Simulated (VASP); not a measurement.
Calculation: PBEsol GGA, VASP's PBE PAW potentials (set 64) (plane waves; VASP).

VASP ran on this input.

**POSCAR**
```
Ge
1
    0.0000000000     2.7316257587     2.7316257587
    2.7316257587     0.0000000000     2.7316257587
    2.7316257587     2.7316257587     0.0000000000
Ge
2
Direct
  0.0000000000   0.0000000000   0.0000000000
  0.2500000000   0.2500000000   0.2500000000
```

KPOINTS:
```
Automatic
0
gamma
  8 8 8
0 0 0
```

### INCAR
```
SYSTEM=Ge
PREC=Accurate; ENCUT=500; LREAL=.False.
LASPH=.True.
EDIFF=1E-6; NELM=100; ALGO=Normal
LMAXMIX=4
ISMEAR=0; SIGMA=0.05
GGA=PS
IBRION=2; NSW=40; ISIF=3
EDIFFG=-0.02; PSTRESS=100
LWAVE=.False.; LCHARG=.False.
```

POTCAR, in this order: Ge_d (PBE.64 set). Program: vasp_std.

**Question.** Predict the energy per atom (σ→0), without the pressure–volume term.

**Answer.** 
```
Quantity                        Value
---------------------  --------------
energy per atom (σ→0)  -4.863 eV/atom
```

**OSZICAR**
```
...
DAV:   6    -0.979438997000E+01    0.13760E+00   -0.49519E-02  1146   0.256E+00    0.217E+00
DAV:   7    -0.972483865296E+01    0.69551E-01   -0.10159E-01  1092   0.295E+00    0.170E-01
DAV:   8    -0.972603231104E+01   -0.11937E-02   -0.82039E-03  1172   0.134E+00    0.518E-02
DAV:   9    -0.972614423605E+01   -0.11193E-03   -0.22842E-04  1208   0.230E-01    0.158E-02
DAV:  10    -0.972614404464E+01    0.19141E-06   -0.14519E-05  1488   0.414E-02    0.553E-03
DAV:  11    -0.972614529609E+01   -0.12515E-05   -0.19145E-06   876   0.872E-03    0.209E-03
DAV:  12    -0.972614523972E+01    0.56372E-07   -0.11713E-07   564   0.758E-03
   1 F= -.71817592E+01 E0= -.71817592E+01  d E =-.718176E+01
```

The compound is Ge in the diamond structure. It was relaxed first under an external pressure of 10 GPa. The F and E0 in the last line of OSZICAR are enthalpies of the two-atom cell: they include the pressure–volume term, which the energy per atom leaves out.
